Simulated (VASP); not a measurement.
Level of theory: PBE GGA, VASP's PBE PAW potentials (set 64) (plane waves; VASP).

The input files of a VASP run:

**INCAR**
```
! general
SYSTEM =HgS
PREC   =Accurate
ENCUT  =400
LREAL  =.False.
LASPH  =.True.

! electronic loop
EDIFF  =1E-6
NELM   =100
ALGO   =Normal
LMAXMIX=6

! smearing
ISMEAR =0
SIGMA  =0.05

! functional
GGA    =PE

! spin
ISPIN  =2
MAGMOM =2*1.0

! ions
ISIF   =2

! output
LWAVE  =.False.
LCHARG =.False.
```

File POSCAR:
```
HgS
2.9250
  0.0000000000   1.0000000000   1.0000000000
  1.0000000000   0.0000000000   1.0000000000
  1.0000000000   1.0000000000   0.0000000000
Hg S
1 1
Direct
  0.0000000000   0.0000000000   0.0000000000
  0.2500000000   0.2500000000   0.2500000000
```

### KPOINTS
```
Automatic mesh
0
Gamma
6 6 6
0 0 0
```

POTCAR, in this order: Hg S (PBE.64 set). Program: vasp_std.

Output of the run:

**OSZICAR**
```
       N       E                     dE             d eps       ncg     rms          rms(c)
DAV:   1     0.974796133832E+02    0.97480E+02   -0.78312E+03   920   0.957E+02
DAV:   2    -0.781788134537E+00   -0.98261E+02   -0.93270E+02  1034   0.248E+02
DAV:   3    -0.456422145262E+01   -0.37824E+01   -0.37700E+01  1094   0.503E+01
DAV:   4    -0.459010480782E+01   -0.25883E-01   -0.25881E-01  1106   0.431E+00
DAV:   5    -0.459047926893E+01   -0.37446E-03   -0.37446E-03  1124   0.501E-01    0.121E+01
DAV:   6    -0.448923344330E+01    0.10125E+00   -0.86916E-01  1256   0.140E+01    0.844E+00
DAV:   7    -0.449649232615E+01   -0.72589E-02   -0.20711E-01   920   0.355E+00    0.455E+00
DAV:   8    -0.450382030500E+01   -0.73280E-02   -0.32192E-02   914   0.181E+00    0.129E+00
DAV:   9    -0.449562871174E+01    0.81916E-02   -0.41286E-03   926   0.563E-01    0.366E-01
DAV:  10    -0.449497210561E+01    0.65661E-03   -0.48343E-04  1034   0.254E-01    0.127E-01
DAV:  11    -0.449502222520E+01   -0.50120E-04   -0.56204E-05  1034   0.800E-02    0.757E-02
DAV:  12    -0.449505275891E+01   -0.30534E-04   -0.13886E-05   968   0.320E-02    0.384E-02
DAV:  13    -0.449507184421E+01   -0.19085E-04   -0.19107E-05   938   0.371E-02    0.111E-02
DAV:  14    -0.449507329590E+01   -0.14517E-05   -0.14295E-06   868   0.115E-02    0.315E-03
DAV:  15    -0.449507351508E+01   -0.21919E-06   -0.19856E-07   598   0.350E-03
   1 F= -.44950735E+01 E0= -.44948950E+01  d E =-.357089E-03  mag=    -0.0000
```

File OUTCAR:
```
------------------------ aborting loop because EDIFF is reached ----------------------------------------
  FORCE on cell =-STRESS in cart. coord.  units (eV):
  Direction    XX          YY          ZZ          XY          YZ          ZX
  --------------------------------------------------------------------------------------
  Total        1.4621930      1.4621930      1.4621930      0.0000000      0.0000000      0.0000000
  in kB       46.8066615     46.8066615     46.8066615      0.0000000      0.0000000      0.0000000
  external PRESSURE =      46.8066615 kB  Pullay stress =       0.0000000 kB
  volume of cell :       50.05
      direct lattice vectors                 reciprocal lattice vectors
     0.000000000  2.925000000  2.925000000    -0.170940171  0.170940171  0.170940171
     2.925000000  0.000000000  2.925000000     0.170940171 -0.170940171  0.170940171
     2.925000000  2.925000000  0.000000000     0.170940171  0.170940171 -0.170940171
  FREE ENERGIE OF THE ION-ELECTRON SYSTEM (eV)
  ---------------------------------------------------
  free  energy   TOTEN  =        -4.4950735151 eV

  energy  without entropy=       -4.4947164264  energy(sigma->0) =       -4.49489497
```
(Selected blocks of OUTCAR.)

The moments were started parallel, and other spin orders were not tried in this run.

The compound is HgS in the zinc blende structure, metacinnabar; cinnabar is the stable form. The cell was not relaxed at this level. The k-mesh is coarse (spacing up to 0.31 per Å, 2π included), so the numbers may not be converged in it.
